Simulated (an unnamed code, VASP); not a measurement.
**Cross-check of Rb (linear Rb chain) between VASP and the unnamed code**

Aim: how closely do two programs agree when they are given the same cell, functional and k mesh? The structure shown is the end of the unnamed-code relaxation below.

Calculated with the unnamed code; plane waves, with VASP 6.6.1 beside it; PBE.

**1. Set-up**

The cell holds 1 atom: 1 Rb. Cell: a = 12.000 Å, b = 12.000 Å, c = 4.518 Å, α = 90.0°, β = 90.0°, γ = 90.0°. Vacuum lies along a and b. The structure's axis is c.

**2. The unnamed code: relaxation, PBE**

The unnamed code runs on its default PAW (the set named soft_2) files.

This run makes the geometry at which the two programs are then compared.

The input, input.yaml:

```yaml
crystal:
  lattice:
    - [12.0, 0.0, 0.0]
    - [0.0, 12.0, 0.0]
    - [0.0, 0.0, 4.092]
  atoms:
    - { symbol: Rb, position: [0.5, 0.5, 0.0] }
kpoints:
  mp_grid: { grid: [1, 1, 20] }
scf:
  occupations: { method: fermi_dirac, width: 0.05 }
hamiltonian:
  xc: pbe
relax:
  cell: { fix: [a, b, alpha, beta, gamma] }
  max_steps: 60
```

Launch:

```sh
$ dft run input.yaml --threads 8 --pin off --max-ram 16384MiB --backend cpu --events-out ev --progress --plain --runs-dir out
```

Numbers of over 12 decimals in the logs are rounded to 6 here.

Log:

```text
Engine: dft, aarch64-unknown-linux-gnu
Pseudopotentials: kind: paw
Pseudopotential: Rb, paw, valence charge 9, recommended cutoff 420 eV (normal), Rb.paw
Functional definition: PBE
  parameter kappa = 0.804
  parameter beta = 0.066725
  exchange = pbe_x(kappa = kappa, mu = beta*pi^2/3)
  correlation = pbe_c(beta = beta)
Crystal: 1 atoms, lattice volume = 589.248 Å³
Basis set: ecut = 420 eV, 11477 PW (Γ), exchange–correlation on 162×162×60 points (8 copies of the dense FFT grid, shifted against one another)
Bands: 9, of which v1, the nominal top of the filled ones, is band 5 counted from 1 (4 counted from 0)
Symmetry: 16 space group operations
Space group: P4/mmm (ITA 123), of the structure as read, at distance tolerance 8.4e-5 Å
k-points: 11 of 20
Non-local potential: Rb, projectors of the file, l = 0: 3, l = 1: 2, l = 2: 2
PAW form: soft (Blöchl's): semilocal exchange-correlation on the pseudo side does not see the compensation charge
PAW one-centre angular grid: Rb, 110 points (default); XC on 64 Gauss nodes
Initial density: superposition of atomic densities (neutral atoms: chi_scale 0, normalization atom), corrected by the library's trained network
Initial wavefunctions: pseudopotential atomic-orbital guess
Functional: x = pbe(κ = 0.804, μ = 0.219515), c = pbe(β = 0.066725)
SCF iter   1: F=—  HF=-3266.908550 eV  |F-HF|=—  |Δ(HF+E_count)|=         —  Δρ=2.97e-4  dr2=3.02e-3  ethr=1.77e-3  ⟨swp⟩=7.3  Hψ=880  notcnv=0
preconditioner: auto → LDOS  [insulator: Δε(μ)=0.304 eV  Ē_g=2.271 eV  σ=0.050 eV  W_gap=0.50  n_scr=20 (ndim 8)  ℏωp=1.5 eV  f_vac=0.664  D(μ)=1.03/eV (n_scr^D=4)  ε∞_Penn≈1.5  β→1.0]
SCF iter   2: F=—  HF=-3266.910180 eV  |F-HF|=—  |Δ(HF+E_count)|=   1.63e-3  Δρ=1.30e-4  dr2=6.77e-4  ethr=3.36e-5  ⟨swp⟩=2.3  Hψ=271  notcnv=0  defer=1
SCF iter   3: F=—  HF=-3266.910252 eV  |F-HF|=—  |Δ(HF+E_count)|=   7.17e-5  Δρ=6.30e-5  dr2=1.91e-5  ethr=7.52e-6  ⟨swp⟩=2.0  Hψ=137  notcnv=0  defer=1
SCF iter   4: F=—  HF=-3266.910338 eV  |F-HF|=—  |Δ(HF+E_count)|=   8.63e-5  Δρ=1.12e-5  dr2=7.20e-7  ethr=2.13e-7  ⟨swp⟩=2.7  Hψ=149  notcnv=0  defer=1
SCF iter   5: F=—  HF=-3266.910341 eV  |F-HF|=—  |Δ(HF+E_count)|=   2.62e-6  Δρ=3.89e-6  dr2=2.86e-7  ethr=8.00e-9  ⟨swp⟩=2.6  Hψ=142  notcnv=0  defer=1
SCF iter   6: F=-3266.910341 eV  HF=-3266.910341 eV  |F-HF|=3.06e-10  |Δ(HF+E_count)|=   1.10e-8  Δρ=1.27e-6  dr2=3.04e-8  ethr=1.11e-9  ⟨swp⟩=3.6  Hψ=381  notcnv=0
SCF 1 converged in 6 iterations: F = -3266.910341 eV  dr2 = 3.04e-8
  greatest PAW one-centre occupation: 0.976 electrons in one spin orbital (limit 2), on the Rb atom at site 0 (counted from 0), in its partial waves of l = 0
relax step   1: F+E_penalty+E_count = -3266.91034088 eV  Δ(F+E_penalty+E_count) = +0.000e0 eV  max|allowed force component| = 0.000e0 eV/Å  Δτ_max = 0.0000 Å  P = +0.057 GPa  Ω = 589.248 Å³  fix = [a, b, alpha, beta, gamma]  reactions: a -0.013, b -0.013 GPa  (6 SCF iters, dr2 threshold 1.00e-7 eV, accepted)
[...]
relax step   2: F+E_penalty+E_count = -3266.91419156 eV  Δ(F+E_penalty+E_count) = -3.851e-3 eV  max|allowed force component| = 0.000e0 eV/Å  Δτ_max = 0.0000 Å  P = +0.052 GPa  Ω = 592.512 Å³  energy of the carried Pulay correction = -5.706e-7 eV  fix = [a, b, alpha, beta, gamma]  reactions: a -0.013, b -0.013 GPa  (2 SCF iters, dr2 threshold 9.60e-8 eV, accepted)
[...]
relax step   3: F+E_penalty+E_count = -3266.93725987 eV  Δ(F+E_penalty+E_count) = -2.307e-2 eV  max|allowed force component| = 0.000e0 eV/Å  Δτ_max = 0.0000 Å  P = +0.018 GPa  Ω = 621.238 Å³  energy of the carried Pulay correction = -5.488e-6 eV  fix = [a, b, alpha, beta, gamma]  reactions: a -0.013, b -0.013 GPa  (5 SCF iters, dr2 threshold 8.30e-8 eV, accepted)
[...]
relax step   4: F+E_penalty+E_count = -3266.94403062 eV  Δ(F+E_penalty+E_count) = -6.771e-3 eV  max|allowed force component| = 0.000e0 eV/Å  Δτ_max = 0.0000 Å  P = -0.002 GPa  Ω = 643.753 Å³  energy of the carried Pulay correction = -9.218e-6 eV  fix = [a, b, alpha, beta, gamma]  reactions: a -0.012, b -0.012 GPa  (6 SCF iters, dr2 threshold 1.60e-8 eV, accepted)
[...]
relax step   5: F+E_penalty+E_count = -3266.94448608 eV  Δ(F+E_penalty+E_count) = -4.555e-4 eV  max|allowed force component| = 0.000e0 eV/Å  Δτ_max = 0.0000 Å  P = -0.007 GPa  Ω = 650.631 Å³  energy of the carried Pulay correction = -1.034e-5 eV  fix = [a, b, alpha, beta, gamma]  reactions: a -0.012, b -0.012 GPa  (6 SCF iters, accepted)
[...]
relax step   6: F+E_penalty+E_count = -3266.94451328 eV  Δ(F+E_penalty+E_count) = -2.720e-5 eV  max|allowed force component| = 0.000e0 eV/Å  Δτ_max = 0.0000 Å  P = -0.007 GPa  Ω = 650.631 Å³  fix = [a, b, alpha, beta, gamma]  reactions: a -0.012, b -0.012 GPa  stress off target by 2.80e-3 GPa on what of the cell is left free  SCF on the basis re-selected at this cell (its energy is not comparable with the rows above)  (6 SCF iters)
basis re-selected at this cell: Δ(F+E_penalty+E_count) = -2.720e-5 eV, ΔP = +0.000 GPa vs the last step (what re-selecting the basis moved, of the pressure what is left beyond the Pulay correction that the steps carried, after the strain that the cell walked since its last selection, with what the two solves' SCF thresholds leave and, on support functions, any second-order correction that the steps lacked; it is no measure of the basis error at this ecutwfc). The dense FFT grid was sized anew with the basis: this SCF ran on 81×81×32 points, the steps before it on 81×81×30, so part of this shift can come from that change (see relax.cell in the input reference). [rest of the remark cut]
SCF converged after 6 iterations
Free energy (F): -3266.944513 eV
Harris-Foulkes:  -3266.944513 eV  (|F-HF|=1.36e-12)
Internal energy: -3266.936370 eV  (E = F + TS)
E sigma→0 (E₀):  -3266.940442 eV
Entropy (-TS):   -0.008143 eV (-8.143 meV/atom)
Fermi energy:    -1.695152 eV
--- Per-component energies (eV) ---
  E_band       = -154.450435
  E_kinetic    = 190.033465
  E_local      = -1189.018675  (includes V_loc(G=0)·N_el)
  E_nonlocal   = 173.764897
  E_hartree    = 421.031033
  E_xc         = -128.621588
  E_vxc        = -134.314285  (∫ρ·V_xc dr)
  E_paw        = -2618.040800  (= ΣΔE_a)
  E_vpaw       = -36.977866  (= ΣTr[D̂ρ^β])
  E_aug_tail   = -0.000001  (compensation charges beyond the density's cutoff)
  E_ewald      = -116.084701
  E_smearing   = -0.008143  (= −TS)
  E_closure    = -0.000000  (closes the sum)
  Σ components = -3266.944513   (vs F -3266.944513, Δ=0.00e0)
--- Forces (eV/Å), atoms counted from 1 ---
  atom   1  Rb    -0.00000000    -0.00000000     0.00000000
  max |Σ_I F_I| component: 8.38e-31 eV/Å
--- Stress (GPa, compression-positive) ---
       -0.012233       0.000000       0.000000
        0.000000      -0.012233       0.000000
        0.000000       0.000000       0.002805
  P = ⅓ Tr σ = -0.0072 GPa (-0.072 kbar)
--- Relaxed structure (5 steps of the walk, 5 accepted, 1 SCFs on fresh bases) ---
  F+E_penalty+E_count = -3266.94451328 eV   max|allowed force component| = 0.000e0 eV/Å   (the final SCF, on the basis selected at the relaxed cell)
  cell:  # Å, volume = 650.6311 Å³
    - [12.0, 0.0, 0.0]
    - [0.0, 12.0, 0.0]
    - [0.0, 0.0, 4.518272]
  atoms:
    - { symbol: Rb, position: [0.5, 0.5, 0.0] }
```

The job ended after 3.4 s (8 threads of Arm Neoverse V2, shared host; peak memory 0.76 GiB).

Reading the cycles: dr2 is the Hartree energy of the density residual (eV), the measure of convergence; HF is the Harris–Foulkes estimate of the energy, which meets the free energy F at convergence.

**3. VASP: single point, PBE**

The same cell, functional, mesh and smearing now go to VASP, with its own data sets.

Lines of VASP's logs that name or quote its potential files are left out.

The input, INCAR:

```
SYSTEM = Rb
PREC = Accurate
ENCUT = 500
EDIFF = 1E-06
NELM = 120
ISMEAR = -1
SIGMA = 0.05
LREAL = .FALSE.
ALGO = Normal
GGA = PE
NBANDS = 10
LORBIT = 11
LWAVE = .FALSE.
LCHARG = .FALSE.
ISIF = 2
LASPH = .TRUE.
GGA_COMPAT = .FALSE.
KPAR = 2
```

The input, POSCAR:

```
Rb
1.0
   12.0000000000      0.0000000000      0.0000000000
    0.0000000000     12.0000000000      0.0000000000
    0.0000000000      0.0000000000      4.5182715171
Rb
1
Direct
    0.5000000000      0.5000000000      0.0000000000
```

The input, KPOINTS:

```
Automatic mesh
0
Gamma
1 1 20
0 0 0
```

PAW data sets: Rb_sv (PBE family, release 64).

Launch:

```sh
$ mpirun -np 2 vasp_std
```

Log:

```text
[banner, memory and clock lines left out]
running    2 mpi-ranks, on    1 nodes
 distrk:  each k-point on    1 cores,    2 groups
 distr:  one band on    1 cores,    1 groups

 POSCAR found type information on POSCAR Rb
 POSCAR found :  1 types and       1 ions
 LDA part: xc-table for (Slater+PW92), standard interpolation
 POSCAR, INCAR and KPOINTS ok, starting setup
 FFT: planning ... GRIDC
 FFT: planning ... GRID_SOFT
 FFT: planning ... GRID
 WAVECAR not read
 entering main loop
       N       E                     dE             d eps       ncg     rms          rms(c)
DAV:   1     0.532582235948E+02    0.53258E+02   -0.25216E+03   276   0.451E+02
DAV:   2     0.836845002863E+01   -0.44890E+02   -0.44436E+02   248   0.953E+01
DAV:   3    -0.373711456278E-01   -0.84058E+01   -0.84011E+01   344   0.427E+01
DAV:   4    -0.523186695016E+00   -0.48582E+00   -0.48481E+00   338   0.903E+00
DAV:   5    -0.526862631304E+00   -0.36759E-02   -0.36754E-02   312   0.774E-01    0.485E-01
DAV:   6    -0.529279574699E+00   -0.24169E-02   -0.27536E-03   326   0.268E-01    0.320E-01
DAV:   7    -0.531001021816E+00   -0.17214E-02   -0.76320E-03   314   0.467E-01    0.709E-02
DAV:   8    -0.531030813710E+00   -0.29792E-04   -0.78747E-04   382   0.101E-01    0.313E-02
DAV:   9    -0.530809929724E+00    0.22088E-03   -0.52909E-04   312   0.721E-02    0.240E-02
DAV:  10    -0.530855473720E+00   -0.45544E-04   -0.23511E-04   240   0.451E-02    0.923E-03
DAV:  11    -0.530929694357E+00   -0.74221E-04   -0.95778E-05   250   0.293E-02    0.887E-03
DAV:  12    -0.531065563056E+00   -0.13587E-03   -0.95929E-05   226   0.306E-02    0.414E-03
DAV:  13    -0.531116275950E+00   -0.50713E-04   -0.28326E-05   232   0.220E-02    0.234E-03
DAV:  14    -0.531133091000E+00   -0.16815E-04   -0.65804E-06   250   0.903E-03    0.126E-03
DAV:  15    -0.531149105385E+00   -0.16014E-04   -0.10341E-05   224   0.846E-03    0.527E-04
DAV:  16    -0.531149655471E+00   -0.55009E-06   -0.79575E-07   304   0.274E-03
   1 F= -.53114966E+00 E0= -.52707812E+00  d E =-.814307E-02
```

Parts of OUTCAR (step 3):

```text
ion  position               nearest neighbor table
   1  0.500  0.500  0.000-

  LATTYP: Found a simple tetragonal cell.
 ALAT       =    12.0000000000
 C/A-ratio  =     0.3765226264

 Subroutine GETGRP returns: Found 16 space group operations
 (whereof 16 operations were pure point group operations)

The static configuration has the point symmetry D_4h.

 Found     11 irreducible k-points:

   k-points           NKPTS =     11   k-points in BZ     NKDIM =     11   number of bands    NBANDS=     10

   dimension x,y,z NGX =    90 NGY =   90 NGZ =   36
   dimension x,y,z NGXF=   180 NGYF=  180 NGZF=   72

   ENCUT  =  500.0 eV  36.75 Ry    6.06 a.u.  21.88 21.88  8.24*2*pi/ulx,y,z

   NELECT =       9.0000    total number of electrons

 k-points in reciprocal lattice and weights: Automatic mesh
   0.00000000  0.00000000  0.00000000       0.050
   0.00000000  0.00000000  0.05000000       0.100
   0.00000000  0.00000000  0.10000000       0.100
   0.00000000  0.00000000  0.15000000       0.100
   0.00000000  0.00000000  0.20000000       0.100
   0.00000000  0.00000000  0.25000000       0.100
   0.00000000  0.00000000  0.30000000       0.100
   0.00000000  0.00000000  0.35000000       0.100
   0.00000000  0.00000000  0.40000000       0.100
   0.00000000  0.00000000  0.45000000       0.100
   0.00000000  0.00000000  0.50000000       0.050

 average (electrostatic) potential at core
       1 -43.6084

 E-fermi :  -1.9656

 k-point     1 :       0.0000    0.0000    0.0000
  band No.  band energies     occupation
      1     -31.2611      2.00000
      2     -15.3588      2.00000
      3     -15.3588      2.00000
      4     -15.2380      2.00000
      5      -2.5750      1.99999
      6      -0.6959      0.00000
      7      -0.6959      0.00000
      8      -0.2682      0.00000
      9      -0.0513      0.00000
     10       0.2908      0.00000

 k-point     2 :       0.0000    0.0000    0.0500
  band No.  band energies     occupation
      1     -31.2609      2.00000
      2     -15.3584      2.00000
      3     -15.3584      2.00000
      4     -15.2416      2.00000
      5      -2.5494      1.99998
      6      -0.6835      0.00000
      7      -0.6835      0.00000
      8      -0.2461      0.00000
      9      -0.0336      0.00000
     10       0.3076      0.00000

 k-point     3 :       0.0000    0.0000    0.1000
  band No.  band energies     occupation
      1     -31.2605      2.00000
      2     -15.3574      2.00000
      3     -15.3574      2.00000
      4     -15.2519      2.00000
      5      -2.4731      1.99992
      6      -0.6469      0.00000
      7      -0.6469      0.00000
      8      -0.1800      0.00000
      9       0.0194      0.00000
     10       0.3581      0.00000

  Total       -0.0528776     -0.0528776      0.0086117      0.0000000      0.0000000      0.0000000
  in kB       -0.1302110     -0.1302110      0.0212064      0.0000000      0.0000000      0.0000000
  external PRESSURE =      -0.0797386 kB  Pullay stress =       0.0000000 kB

  energy-cutoff  :      500.00
  volume of cell :      650.63
      direct lattice vectors                 reciprocal lattice vectors
    12.000000000  0.000000000  0.000000000     0.083333333  0.000000000  0.000000000
     0.000000000 12.000000000  0.000000000     0.000000000  0.083333333  0.000000000
     0.000000000  0.000000000  4.518271517     0.000000000  0.000000000  0.221323574

 POSITION                                       TOTAL-FORCE (eV/Angst)
 -----------------------------------------------------------------------------------
      6.00000      6.00000      0.00000         0.000000      0.000000      0.000000
 -----------------------------------------------------------------------------------
    total drift:                                0.000000     -0.000000     -0.000000

  FREE ENERGIE OF THE ION-ELECTRON SYSTEM (eV)
  ---------------------------------------------------
  free  energy   TOTEN  =        -0.5311496555 eV

  energy  without entropy=       -0.5230065862  energy(sigma->0) =       -0.52707812

 total charge
# of ion       s       p       d       tot
------------------------------------------
    1        1.974   5.308   0.003   7.284

[... 3 further parts left out ...]
```

**4. Comparison**

Known differences besides the potentials themselves: the cutoff is 420 eV in the unnamed code and 500 eV in VASP; the unnamed code's pressure holds a Pulay correction, VASP's none. Total energies have different zeros and are not compared.

Compared:

```
      quantity  unnamed  VASP  difference
pressure (GPa)   -0.01  -0.01        0.00
```

**5. Outcome**

```yaml
difference_in_pressure_single_point_pbe: 7.5e-4 GPa
```

The difference in pressure is 7.5e-4 GPa (single point, PBE), within the 1 GPa picked in this series as the mark of a large difference. How closely two codes agree says nothing of how well the functional describes the real material.

[Lines on the potential files, build, host, timing and source positions are cut from VASP's logs without a mark.]

[Logs are printed without paths, hosts, clocks, repeated set-up lines and the standing remarks that a program may print on its own settings, such as how far it seeks lower states.]

[Hosts, paths, dates, database ids (printed as entryN), source tags and the programs' standing remarks are cut or masked in the printed files.]

[VASP runs that did not converge can be left out without a line of their own.]
